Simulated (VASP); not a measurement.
Computed with PBEsol GGA, VASP's PBE PAW potentials (set 64) (plane waves; VASP).

The input files of a VASP run:

### KPOINTS
```
Automatic mesh
0
Gamma
4 4 4
0 0 0
```

### POSCAR
```
SmNi5
1.0
  4.9220000000   0.0000000000   0.0000000000
 -2.4610000000   4.2625770000   0.0000000000
  0.0000000000   0.0000000000   3.9600000000
Ni Sm
5 1
Cart
 -0.0000024610   2.8417194209   0.0000000000
  2.4610024610   1.4208575791   0.0000000000
  2.4610000000   0.0000000000   1.9800000000
  1.2305000000   2.1312885000   1.9800000000
 -1.2305000000   2.1312885000   1.9800000000
  0.0000000000   0.0000000000   0.0000000000
```

**INCAR**
```
ALGO = Normal
EDIFF = 1E-6
ENCUT = 300
GGA = PS
ISIF = 2
ISMEAR = 0
ISPIN = 2
LASPH = T
LCHARG = F
LMAXMIX = 6
LORBIT = 11
LREAL = F
LWAVE = F
MAGMOM = 2.0 2.0 2.0 2.0 2.0 5.0
NELM = 100
PREC = Accurate
SIGMA = 0.05
SYSTEM = SmNi5
```

POTCAR, in this order: Ni Sm (PBE.64 set). Program: vasp_std.

At this cut-off the stress carries a Pulay error, which pulls relaxed volumes low. Gaps are read on the run's mesh, which can miss a band edge.

### Question
Estimate the energy per atom (σ→0), cell moment, pressure, band gap (on the k-mesh).

### Answer

```json
{
  "energy per atom (σ→0)": "-6.912 eV/atom",
  "cell_moment": "3.56 μB",
  "band gap (on the k-mesh)": "none (metal, semimetal or under 0.01 eV)",
  "pressure": "-5.63 GPa"
}
```

**OSZICAR**
```
...
DAV:  57    -0.414766258116E+02   -0.16270E-03   -0.20747E-04  3492   0.122E-01    0.410E-01
DAV:  58    -0.414767704226E+02   -0.14461E-03   -0.52303E-05  3200   0.831E-02    0.440E-01
DAV:  59    -0.414767488448E+02    0.21578E-04   -0.12377E-04  3017   0.888E-02    0.360E-01
DAV:  60    -0.414767138430E+02    0.35002E-04   -0.10475E-04  3247   0.592E-02    0.236E-01
DAV:  61    -0.414766966475E+02    0.17196E-04   -0.40770E-05  2718   0.438E-02    0.127E-01
DAV:  62    -0.414767051628E+02   -0.85153E-05   -0.21602E-05  2376   0.291E-02    0.769E-02
DAV:  63    -0.414767058862E+02   -0.72341E-06   -0.52236E-06  2078   0.140E-02
   1 F= -.41476706E+02 E0= -.41469170E+02  d E =-.150721E-01  mag=     3.5617
```

The structure comes from a measured SmNi5 entry of the Crystallography Open Database, whose conditions weren't checked. The cell was not relaxed at this level. All spins started parallel, but the run ended with the Ni spins (about 0.4 μB each) opposite to the Sm spin (5.3 μB). The cell moment is of spin only: without spin–orbit coupling it leaves out samarium's large orbital moment, so it isn't the measurable magnetization. The 4f electrons are in the valence without a Hubbard U, which plain GGAs describe poorly. The k-mesh is coarse (spacing up to 0.40 per Å, 2π included), so the numbers may not be converged in it. The run is one of a series of settings (KPOINTS 4×4×4 Γ-centred mesh against the base run), some of them coarse on purpose.
